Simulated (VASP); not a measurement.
Calculation: PBE GGA with D3 dispersion (zero damping), VASP's PBE PAW potentials (set 64) (plane waves; VASP).

Input for VASP

File POSCAR:
```
CdI2
1
    2.1415456575    -3.7092661823     0.0000000000
    2.1415456575     3.7092661823    -0.0000000000
    0.0000000000     0.0000000000     6.9283002437
Cd I
1 2
Direct
  0.0000000000   0.0000000000   0.0000000000
  0.3333330000   0.6666670000   0.2500228307
  0.6666670000   0.3333330000   0.7499771693
```

### KPOINTS
```
Automatic mesh
0
gamma
  6 6 3
```

INCAR:
```
ALGO  =  Normal
EDIFF  =  1E-6
EDIFFG  =  -0.02
ENCUT  =  520
GGA  =  PE
IBRION  =  2
ISIF  =  3
ISMEAR  =  0
IVDW  =  11
LASPH  =  T
LCHARG  =  F
LMAXMIX  =  4
LREAL  =  F
LWAVE  =  F
NELM  =  100
NSW  =  60
PREC  =  Accurate
SIGMA  =  0.05
SYSTEM  =  CdI2
```

POTCAR, in this order: Cd I (PBE.64 set). Program: vasp_std.

Question: What does the run give for the energy per atom (σ→0), dispersion energy, volume per atom?

Answer: 
| Item | Value |
|---|---|
| energy per atom (σ→0) | -2.070 eV/atom |
| dispersion energy | -0.702 eV |
| volume per atom | 36.55 Å³/atom |

### OSZICAR
```
...
   3 F= -.62112167E+01 E0= -.62112167E+01  d E =-.223718E-03
       N       E                     dE             d eps       ncg     rms          rms(c)
DAV:   1    -0.550939105384E+01   -0.40418E-03   -0.14925E-02   582   0.887E-01    0.932E-02
DAV:   2    -0.550921906132E+01    0.17199E-03   -0.27308E-04   625   0.181E-01    0.481E-02
DAV:   3    -0.550915209584E+01    0.66965E-04   -0.85420E-05   655   0.742E-02    0.244E-02
DAV:   4    -0.550914267736E+01    0.94185E-05   -0.20178E-05   673   0.379E-02    0.620E-03
DAV:   5    -0.550914276263E+01   -0.85269E-07   -0.13866E-06   377   0.123E-02
   4 F= -.62113016E+01 E0= -.62113016E+01  d E =-.848769E-04
```

The compound is CdI2 in the 1T layered structure. This run relaxes it. Symmetry was kept, so distortions that lower it aren't found. The start is the result of an earlier pass.
